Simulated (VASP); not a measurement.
Calculation: PBE GGA with D3 dispersion (zero damping), VASP's PBE PAW potentials (set 64) (plane waves; VASP 6.6.1).

VASP input:

**INCAR**
```
SYSTEM = K2S
PREC = Accurate; ENCUT = 520; LREAL = .FALSE.
LASPH = .TRUE.
EDIFF = 1E-7; NELM = 100; ALGO = Normal
ISMEAR = 0; SIGMA = 0.05
GGA = PE; IVDW = 11
ISIF = 2
LWAVE = .FALSE.; LCHARG = .FALSE.
```

### KPOINTS
```
Automatic mesh
0
G
 5 5 5
```

File POSCAR:
```
K2S
5.2301260
  0.0000000000   0.7071068019   0.7071068019
  0.7071068019   0.0000000000   0.7071068019
  0.7071068019   0.7071068019   0.0000000000
K S
2 1
Cartesian
  0.3535534009   0.3535534009   0.3535534009
  1.0606602028   1.0606602028   1.0606602028
  0.7071068019   0.7071068019   0.0000000000
```

POTCAR, in this order: K_sv S (PBE.64 set). Program: vasp_std.

Q: Predict the energy per atom (σ→0), dispersion energy.

A: 
The energy per atom (σ→0) comes out as -3.317 eV/atom and the dispersion energy comes out as -0.537 eV.

**OSZICAR**
```
...
DAV:   9    -0.940985434330E+01    0.49590E-02   -0.66742E-02   416   0.919E-01    0.486E-01
DAV:  10    -0.941501301003E+01   -0.51587E-02   -0.77831E-03   352   0.418E-01    0.101E-01
DAV:  11    -0.941528603586E+01   -0.27303E-03   -0.23238E-03   440   0.176E-01    0.382E-02
DAV:  12    -0.941553247892E+01   -0.24644E-03   -0.95057E-04   360   0.117E-01    0.618E-02
DAV:  13    -0.941552295004E+01    0.95289E-05   -0.61932E-05   496   0.279E-02    0.246E-02
DAV:  14    -0.941552109475E+01    0.18553E-05   -0.15242E-05   392   0.122E-02    0.267E-03
DAV:  15    -0.941552115009E+01   -0.55341E-07   -0.39697E-07   400   0.372E-03
   1 F= -.99522484E+01 E0= -.99522484E+01  d E =-.374953E-21
```

The compound is K2S in the antifluorite structure. It was relaxed first.
